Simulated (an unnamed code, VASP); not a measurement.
# MoSeS (1T MoSSe monolayer) in two plane-wave programs, part 2 of 2

Wanted: the spread between two codes on one cell, functional and k mesh. Of the first pair: The structure shown is the start of the unnamed-code relaxation below; VASP solves that cell, so the two are compared at the walk's first step.

VASP 6.6.1 and the unnamed code.

So far. Step 4 (Differences): The forces differ by 6.5 meV/Å r.m.s., which is 1.3 % of the r.m.s. force of 0.508 eV/Å (both taken over all components). Where the cell holds vacuum, a pressure given here is an average over it and none of the material. Step 5 (unnamed code: relaxation, PBE): This is the run of step 2 again, met here at its other cell.

### Step 8. The unnamed code: relaxation, PBE

Level of this step: the unnamed code beside VASP: Kohn-Sham DFT, plane waves, PBE (unnamed code).

The two programs are compared at the cell with which this relaxation starts, whose forces are those of its first step.

The structure compared here is the start of the unnamed-code relaxation; VASP solves that cell, so the two are compared at the walk's first step.

File input.yaml:

```yaml
crystal:
  lattice:
    - [3.2235615253, 0.0, 0.0]
    - [-1.6117807626, 2.7916861715, 0.0]
    - [0.0, 0.0, 16.07]
  atoms:
    - { symbol: Mo, position: [0.0, 0.0, 0.5055548194] }
    - { symbol: S, position: [0.3333333333, 0.6666666667, 0.6006234828] }
    - { symbol: Se, position: [0.6666666667, 0.3333333333, 0.3938216979] }
kpoints:
  mp_grid: { grid: [9, 9, 1] }
scf:
  occupations: { method: fermi_dirac, width: 0.05 }
  max_iter: 100
hamiltonian:
  xc: pbe
relax:
  adjacent_minimum: "off"
  f_tol: 0.01
  max_steps: 60
  cell: { fix: [c, alpha, beta] }
```

Launch:

```console
> dft run input.yaml --threads 4 --pin off --max-ram 10240MiB --backend cpu --events-out ev --progress --plain --runs-dir out
```

Numbers of over 12 decimals in the logs are rounded to 6 here.

The program printed:

```text
[...]
Crystal: 3 atoms, lattice volume = 144.617 Å³
Basis set: ecut = 420 eV, 2897 PW (Γ), exchange–correlation on 48×48×216 points (8 copies of the dense FFT grid, shifted against one another)
Bands: 22, of which v1, the nominal top of the filled ones, is band 18 counted from 1 (17 counted from 0)
Symmetry: 6 space group operations
[...]
k-points: 12 of 81 (time reversal used)
[...]
P = ⅓ Tr σ = -0.0017 GPa (-0.017 kbar)
--- Relaxed structure (4 steps of the walk, 4 accepted, 1 SCFs on fresh bases) ---
[...]
cell:  # Å, volume = 144.6151 Å³
    - [3.223544, -2.8867296732270264e-11, 0]
    - [-1.611772, 2.791671, 0]
    - [0, 0, 16.07]
  atoms:
    - { symbol: Mo, position: [0, 2.3540535590807123e-19, 0.504917] }
    - { symbol: S, position: [0.333333, 0.666667, 0.600993] }
    - { symbol: Se, position: [0.666667, 0.333333, 0.394090] }
[key lines of the parts left out:]
SCF converged after 4 iterations
Free energy (F): -11328.767135 eV
Fermi energy:    1.856414 eV
```

It took 3.5 s on 4 threads of Intel Xeon Platinum 8488C (Sapphire Rapids), shared host; peak memory 0.5 GiB.

### Step 9. VASP: single point, PBE, start cell, pair 3

The same cell, functional, mesh and smearing now go to VASP, with its own data sets.

File INCAR:

```
SYSTEM = MoSeS
PREC = Accurate
ENCUT = 400
EDIFF = 1E-06
NELM = 120
ISMEAR = -1
SIGMA = 0.05
LREAL = .FALSE.
ALGO = Normal
GGA = PE
NBANDS = 19
LASPH = .TRUE.
LORBIT = 11
LWAVE = .FALSE.
LCHARG = .FALSE.
ISIF = 2
GGA_COMPAT = .FALSE.
```

File POSCAR:

```
MoSeS
1.0
    3.2235620000      0.0000000000      0.0000000000
   -1.6117810000      2.7916860000      0.0000000000
    0.0000000000      0.0000000000     16.0700000000
Mo S Se
1 1 1
Direct
    0.0000000000      0.0000000000      0.5055548227
    0.3333333333      0.6666666667      0.6006234599
    0.6666666667      0.3333333333      0.3938217175
```

File KPOINTS:

```
Automatic mesh
0
Gamma
9 9 1
0 0 0
```

PAW data sets: Mo_sv, S and Se (PBE family, release 64).

Launch:

```console
> mpirun -np 1 vasp_std
```

The program printed:

```text
[... set-up lines as in an earlier step ...]
 entering main loop
       N       E                     dE             d eps       ncg     rms          rms(c)
DAV:   1     0.127721946540E+03    0.12772E+03   -0.12711E+04   608   0.916E+02
DAV:   2    -0.128787026780E+02   -0.14060E+03   -0.13776E+03   602   0.226E+02
DAV:   3    -0.213101592282E+02   -0.84315E+01   -0.83476E+01   572   0.481E+01
DAV:   4    -0.214816309643E+02   -0.17147E+00   -0.16963E+00   610   0.677E+00
[...]
DAV:  19    -0.201617513088E+02   -0.22148E-04   -0.10028E-06   391   0.298E-03    0.790E-04
DAV:  20    -0.201617562487E+02   -0.49399E-05   -0.20676E-07   391   0.142E-03    0.381E-04
DAV:  21    -0.201617572393E+02   -0.99068E-06   -0.39287E-08   355   0.645E-04
   1 F= -.20161757E+02 E0= -.20158187E+02  d E =-.714086E-02
```

OUTCAR, selected parts (step 9):

```text
  Total       -0.0480929     -0.0480929     -0.0133348      0.0000000     -0.0000000     -0.0000000
  in kB       -0.5328109     -0.5328107     -0.1477332      0.0000000     -0.0000000     -0.0000000
  external PRESSURE =      -0.4044516 kB  Pullay stress =       0.0000000 kB

 POSITION                                       TOTAL-FORCE (eV/Angst)
 -----------------------------------------------------------------------------------
      0.00000      0.00000      8.12427        -0.000000     -0.000000     -0.275271
     -0.00000      1.86112      9.65202         0.000000      0.000000      0.181610
      1.61178      0.93056      6.32872         0.000000     -0.000000      0.093661
 -----------------------------------------------------------------------------------
    total drift:                               -0.000000      0.000000     -0.000102

  FREE ENERGIE OF THE ION-ELECTRON SYSTEM (eV)
  ---------------------------------------------------
  free  energy   TOTEN  =       -20.1617572393 eV

  energy  without entropy=      -20.1546163797  energy(sigma->0) =      -20.15818681

[... 3 further parts left out ...]
[key lines of the parts left out:]
E-fermi :  -0.0137
```

### Step 10. Differences

What differs besides the data sets and the points named for the pairs above, as far as they apply: the data sets hold 36 valence electrons in the unnamed code (on its default PAW (the set named soft_2) files) and 26 in VASP. Total energies have different zeros and are not compared.

Forces (eV/Å; atoms numbered as in POSCAR):

```
atom       unnamed x, y, z          VASP x, y, z
 Mo1  0.000, 0.000, -0.310  0.000, 0.000, -0.275
  S2   0.000, 0.000, 0.185   0.000, 0.000, 0.182
 Se3   0.000, 0.000, 0.125   0.000, 0.000, 0.094
```

The forces differ by 16 meV/Å r.m.s., which is 13.7 % of the r.m.s. force of 0.114 eV/Å (both taken over all components). Where the cell holds vacuum, a pressure given here is an average over it and none of the material.

### Step 11. Results

```json
{
 "r.m.s. force difference (single point, PBE, start cell, pair 1)": "1.3 % of the r.m.s. force",
 "r.m.s. force difference (single point, PBE, cell relaxed in part, pair 2)": "15 meV/Å",
 "r.m.s. force difference (single point, PBE, start cell, pair 3)": "16 meV/Å"
}
```

In words: The r.m.s. force difference is 16 meV/Å (single point, PBE, start cell, pair 3), beyond the 12 meV/Å picked in this series as the mark of a large difference. The data sets hold unlike numbers of valence electrons (36 in the unnamed code and 26 in VASP), so part of the differences may come from the potentials. What causes the difference of the single point, PBE, cell relaxed in part, pair 2 pair stays open here. What causes the difference of the single point, PBE, start cell, pair 3 pair stays open here. 1 further pair of this series is not shown here. How closely two codes agree says nothing of how well the functional describes the real material.

[Lines on the potential files, build, host, timing and source positions are cut from VASP's logs without a mark.]

[Logs are printed without paths, hosts, clocks, repeated set-up lines and the standing remarks that a program may print on its own settings, such as how far it seeks lower states.]

[Hosts, paths, dates, database ids (printed as entryN), source tags and the programs' standing remarks are cut or masked in the printed files.]

[VASP runs that did not converge can be left out without a line of their own.]
